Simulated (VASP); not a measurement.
Level of theory: LDA (Ceperley-Alder, Perdew-Zunger), VASP's LDA PAW potentials (set 64) (plane waves; VASP 6.6.1).

A VASP calculation is set up with these files.

**INCAR**
```
ALGO=Normal
EDIFF=1E-8
EDIFFG=-0.001
ENCUT=400
IBRION=1
ISIF=2
ISMEAR=1
LASPH=.True.
LCHARG=.False.
LMAXMIX=4
LREAL=.False.
LWAVE=.False.
NELM=100
NSW=30
PREC=Accurate
SIGMA=0.1
SYSTEM=Mo
```

### KPOINTS
```
Automatic mesh
0
Gamma
15 15 15
0 0 0
```

POSCAR:
```
Mo
1
   -1.5776838259     1.5776838259     1.5776838259
    1.5776838259    -1.5776838259     1.5776838259
    1.5776838259     1.5776838259    -1.5776838259
Mo
1
Direct
  0.0000000000   0.0000000000   0.0000000000
```

POTCAR, in this order: Mo_sv (LDA.64 set). Program: vasp_std.

The resulting files:

**OUTCAR**
```
 ion  position               nearest neighbor table
   1  0.000  0.000  0.000-
  LATTYP: Found a body centered cubic cell.
 ALAT       =     3.1553676518
 Subroutine PRICEL returns:
 Original cell was already a primitive cell.
 Subroutine GETGRP returns: Found 48 space group operations
The static configuration has the point symmetry O_h .
The dynamic configuration has the point symmetry O_h .
 Subroutine INISYM returns: Found 48 space group operations
 Subroutine IBZKPT returns following result:
 Found    120 irreducible k-points:

 Following reciprocal coordinates:
            Coordinates               Weight
  0.000000  0.000000  0.000000      1.000000
  0.066667  0.000000  0.000000     12.000000
  0.133333  0.000000  0.000000     12.000000
  0.200000  0.000000  0.000000     12.000000
  0.266667  0.000000  0.000000     12.000000
  0.333333  0.000000  0.000000     12.000000
  0.400000  0.000000  0.000000     12.000000
  0.466667  0.000000  0.000000     12.000000
  0.066667  0.066667  0.000000     24.000000
  0.133333  0.066667  0.000000     48.000000
  0.200000  0.066667  0.000000     48.000000
  0.266667  0.066667  0.000000     48.000000
  0.333333  0.066667  0.000000     48.000000
  0.400000  0.066667  0.000000     48.000000
  0.466667  0.066667  0.000000     24.000000
  0.133333  0.133333  0.000000     24.000000
  0.200000  0.133333  0.000000     48.000000
  0.266667  0.133333  0.000000     48.000000
  0.333333  0.133333  0.000000     48.000000
  0.400000  0.133333  0.000000     48.000000
  0.200000  0.200000  0.000000     24.000000
  0.266667  0.200000  0.000000     48.000000
  0.333333  0.200000  0.000000     48.000000
  0.400000  0.200000  0.000000     24.000000
  0.266667  0.266667  0.000000     24.000000
...
```

OSZICAR:
```
       N       E                     dE             d eps       ncg     rms          rms(c)
DAV:   1     0.737748349037E+02    0.73775E+02   -0.71621E+03  2715   0.108E+03
DAV:   2    -0.118203671429E+02   -0.85595E+02   -0.82744E+02  2763   0.308E+02
DAV:   3    -0.128568390271E+02   -0.10365E+01   -0.10308E+01  3081   0.347E+01
DAV:   4    -0.128595463335E+02   -0.27073E-02   -0.27071E-02  2882   0.204E+00
DAV:   5    -0.128595598624E+02   -0.13529E-04   -0.13528E-04  3084   0.142E-01    0.154E+01
DAV:   6    -0.122081635785E+02    0.65140E+00   -0.11416E+00  2823   0.132E+01    0.373E+00
DAV:   7    -0.121150331879E+02    0.93130E-01   -0.20013E-01  3082   0.501E+00    0.101E+00
DAV:   8    -0.121073215495E+02    0.77116E-02   -0.60100E-03  2783   0.101E+00    0.271E-01
DAV:   9    -0.121073248240E+02   -0.32745E-05   -0.17372E-04  3265   0.182E-01    0.934E-02
DAV:  10    -0.121073376476E+02   -0.12824E-04   -0.76839E-06  2922   0.352E-02    0.109E-02
DAV:  11    -0.121073376407E+02    0.68981E-08   -0.40693E-07  2982   0.708E-03    0.209E-03
DAV:  12    -0.121073376398E+02    0.91563E-09   -0.53380E-09  1955   0.813E-04
   1 F= -.12107338E+02 E0= -.12107145E+02  d E =-.121073E+02
```

**OUTCAR**
```
------------------------ aborting loop because EDIFF is reached ----------------------------------------
  FORCE on cell =-STRESS in cart. coord.  units (eV):
  Direction    XX          YY          ZZ          XY          YZ          ZX
  --------------------------------------------------------------------------------------
  Total       -1.0385636     -1.0385636     -1.0385636      0.0000000      0.0000000      0.0000000
  in kB     -105.9311735   -105.9311735   -105.9311735      0.0000000      0.0000000      0.0000000
  external PRESSURE =    -105.9311735 kB  Pullay stress =       0.0000000 kB
  volume of cell :       15.71
      direct lattice vectors                 reciprocal lattice vectors
    -1.577683826  1.577683826  1.577683826     0.000000000  0.316920280  0.316920280
     1.577683826 -1.577683826  1.577683826     0.316920280  0.000000000  0.316920280
     1.577683826  1.577683826 -1.577683826     0.316920280  0.316920280  0.000000000
 POSITION                                       TOTAL-FORCE (eV/Angst)
 -----------------------------------------------------------------------------------
      0.00000      0.00000      0.00000         0.000000      0.000000      0.000000
 -----------------------------------------------------------------------------------
    total drift:                                0.000000     -0.000000      0.000000
  FREE ENERGIE OF THE ION-ELECTRON SYSTEM (eV)
  ---------------------------------------------------
  free  energy   TOTEN  =       -12.1073376398 eV

  energy  without entropy=      -12.1067597655  energy(sigma->0) =      -12.10714502

 reached required accuracy - stopping structural energy minimisation
```
(Selected blocks of OUTCAR.)

The compound is Mo in the bcc structure. This cell is one point of a volume scan, at 1.04 of the reference volume. The start is the result of an earlier pass.
